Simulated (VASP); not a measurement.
These are PBEsol GGA, VASP's PBE PAW potentials (set 64) (plane waves; VASP) values and carry that method's errors.

VASP input:

File KPOINTS:
```
Automatic mesh
0
Gamma
8 8 8
0 0 0
```

File POSCAR:
```
PbSe
1.0
  0.0000000000   2.8665957232   2.8665957232
  2.8665957232   0.0000000000   2.8665957232
  2.8665957232   2.8665957232   0.0000000000
Pb Se
1 1
Direct
  0.0000000000   0.0000000000   0.0000000000
  0.5000000000   0.5000000000   0.5000000000
```

INCAR:
```
SYSTEM = PbSe
PREC = Accurate
ENCUT = 480
EDIFF = 1E-7
NELM = 100
ALGO = Normal
LREAL = .FALSE.
LASPH = .TRUE.
ISMEAR = 0
SIGMA = 0.05
GGA = PS
LMAXMIX = 4
LWAVE = .FALSE.
LCHARG = .FALSE.
ISIF = 3
IBRION = 2
NSW = 40
EDIFFG = -0.01
PSTRESS = 150
```

POTCAR, in this order: Pb_d Se (PBE.64 set). Program: vasp_std.

Output

### OUTCAR
```
 ion  position               nearest neighbor table
   1  0.000  0.000  0.000-   2 2.87   2 2.87   2 2.87   2 2.87   2 2.87   2 2.87
   2  0.500  0.500  0.500-   1 2.87   1 2.87   1 2.87   1 2.87   1 2.87   1 2.87
  LATTYP: Found a face centered cubic cell.
 ALAT       =     5.7331914464
 Subroutine PRICEL returns:
 Original cell was already a primitive cell.
 Subroutine GETGRP returns: Found 48 space group operations
The static configuration has the point symmetry O_h .
The dynamic configuration has the point symmetry O_h .
 Subroutine INISYM returns: Found 48 space group operations
 Subroutine IBZKPT returns following result:
 Found     29 irreducible k-points:

 Following reciprocal coordinates:
            Coordinates               Weight
  0.000000  0.000000  0.000000      1.000000
  0.125000  0.000000  0.000000      8.000000
  0.250000  0.000000  0.000000      8.000000
  0.375000  0.000000  0.000000      8.000000
  0.500000  0.000000  0.000000      4.000000
  0.125000  0.125000  0.000000      6.000000
  0.250000  0.125000  0.000000     24.000000
  0.375000  0.125000  0.000000     24.000000
  0.500000  0.125000  0.000000     24.000000
 -0.375000  0.125000  0.000000     24.000000
 -0.250000  0.125000  0.000000     24.000000
 -0.125000  0.125000  0.000000     12.000000
  0.250000  0.250000  0.000000      6.000000
  0.375000  0.250000  0.000000     24.000000
  0.500000  0.250000  0.000000     24.000000
 -0.375000  0.250000  0.000000     24.000000
 -0.250000  0.250000  0.000000     12.000000
  0.375000  0.375000  0.000000      6.000000
  0.500000  0.375000  0.000000     24.000000
 -0.375000  0.375000  0.000000     12.000000
  0.500000  0.500000  0.000000      3.000000
  0.375000  0.250000  0.125000     24.000000
  0.500000  0.250000  0.125000     48.000000
 -0.375000  0.250000  0.125000     24.000000
...
```

File OSZICAR:
```
       N       E                     dE             d eps       ncg     rms          rms(c)
DAV:   1     0.156878682080E+03    0.15688E+03   -0.95617E+03   820   0.143E+03
DAV:   2     0.325780996434E+01   -0.15362E+03   -0.15037E+03   860   0.356E+02
DAV:   3    -0.844344740178E+01   -0.11701E+02   -0.11645E+02  1058   0.104E+02
DAV:   4    -0.870828584379E+01   -0.26484E+00   -0.26474E+00   928   0.173E+01
DAV:   5    -0.871609675294E+01   -0.78109E-02   -0.78107E-02  1110   0.304E+00    0.363E+00
DAV:   6    -0.854491217325E+01    0.17118E+00   -0.37616E-01  1272   0.674E+00    0.225E+00
DAV:   7    -0.853394687510E+01    0.10965E-01   -0.92870E-02  1028   0.219E+00    0.924E-01
DAV:   8    -0.853372926994E+01    0.21761E-03   -0.83591E-03  1004   0.133E+00    0.918E-02
DAV:   9    -0.853365861218E+01    0.70658E-04   -0.77106E-04  1136   0.402E-01    0.597E-02
DAV:  10    -0.853366684020E+01   -0.82280E-05   -0.85677E-05   938   0.957E-02    0.174E-02
DAV:  11    -0.853366533075E+01    0.15094E-05   -0.26434E-05  1200   0.714E-02    0.148E-02
DAV:  12    -0.853366470704E+01    0.62371E-06   -0.19195E-06   938   0.124E-02    0.283E-03
DAV:  13    -0.853366463459E+01    0.72448E-07   -0.23344E-07   646   0.694E-03
   1 F= -.41229393E+01 E0= -.41229393E+01  d E =-.412294E+01
```

### OUTCAR
```
------------------------ aborting loop because EDIFF is reached ----------------------------------------
  FORCE on cell =-STRESS in cart. coord.  units (eV):
  Direction    XX          YY          ZZ          XY          YZ          ZX
  --------------------------------------------------------------------------------------
  Total        4.4120217      4.4120217      4.4120217      0.0000000     -0.0000000     -0.0000000
  in kB      150.0440854    150.0440854    150.0440854      0.0000000     -0.0000000     -0.0000000
  external PRESSURE =       0.0440854 kB  Pullay stress =     150.0000000 kB
  volume of cell :       47.11
      direct lattice vectors                 reciprocal lattice vectors
     0.000000000  2.866595723  2.866595723    -0.174422921  0.174422921  0.174422921
     2.866595723  0.000000000  2.866595723     0.174422921 -0.174422921  0.174422921
     2.866595723  2.866595723  0.000000000     0.174422921  0.174422921 -0.174422921
  FREE ENERGIE OF THE ION-ELECTRON SYSTEM (eV)
  ---------------------------------------------------
  free  energy   TOTEN  =        -8.5336646346 eV

  energy  without entropy=       -8.5336646346  energy(sigma->0) =       -8.53366463
  enthalpy is  TOTEN    =        -4.1229392600 eV   P V=        4.4107253746

 reached required accuracy - stopping structural energy minimisation
```
(Selected blocks of OUTCAR.)

File OUTCAR:
```
 val. band max:        7.2379708822   @ k =   0.5000   0.0000   0.0000

 cond. band min:       7.8828550408   @ k =   0.5000   0.0000   0.0000


 Fermi energy:         7.4579934198

 k-point     1 :       0.0000    0.0000    0.0000
  band No.  band energies     occupation
      1      -9.6404      2.00000
      2      -9.6404      2.00000
      3      -9.6284      2.00000
      4      -9.6284      2.00000
      5      -9.6284      2.00000
      6      -7.9193      2.00000
      7       1.6458      2.00000
      8       4.7443      2.00000
      9       4.7443      2.00000
     10       4.7443      2.00000
     11      12.6925      0.00000
     12      12.6925      0.00000
     13      12.6925      0.00000
     14      13.5738      0.00000

 k-point     2 :       0.1250    0.0000    0.0000
  band No.  band energies     occupation
      1      -9.6482      2.00000
      2      -9.6482      2.00000
      3      -9.6282      2.00000
      4      -9.6192      2.00000
      5      -9.6192      2.00000
      6      -7.7548      2.00000
      7       0.8396      2.00000
      8       4.8055      2.00000
      9       4.8055      2.00000
     10       5.3718      2.00000
     11      11.2491      0.00000
     12      11.7089      0.00000
     13      11.7089      0.00000
     14      13.4249      0.00000

 k-point     3 :       0.2500    0.0000    0.0000
  band No.  band energies     occupation
      1      -9.6696      2.00000
      2      -9.6696      2.00000
      3      -9.6292      2.00000
      4      -9.5942      2.00000
      5      -9.5942      2.00000
      6      -7.2895      2.00000
      7      -0.6321      2.00000
      8       4.9828      2.00000
      9       4.9828      2.00000
     10       6.2983      2.00000
     11       9.5801      0.00000
     12      10.2644      0.00000
     13      10.2644      0.00000
     14      13.6763      0.00000

 k-point     4 :       0.3750    0.0000    0.0000
  band No.  band energies     occupation
...
```

Unless said otherwise, spin-orbit coupling is left out, though it shifts the bands of the heavy elements here.

The compound is PbSe in the rock salt structure. It was relaxed first under an external pressure of 15 GPa, with the rock salt structure held by symmetry: real PbSe leaves this structure well below that pressure. The band edges are the extremes over the points of the 8×8×8 mesh only, and between these points the gap can be smaller or closed.
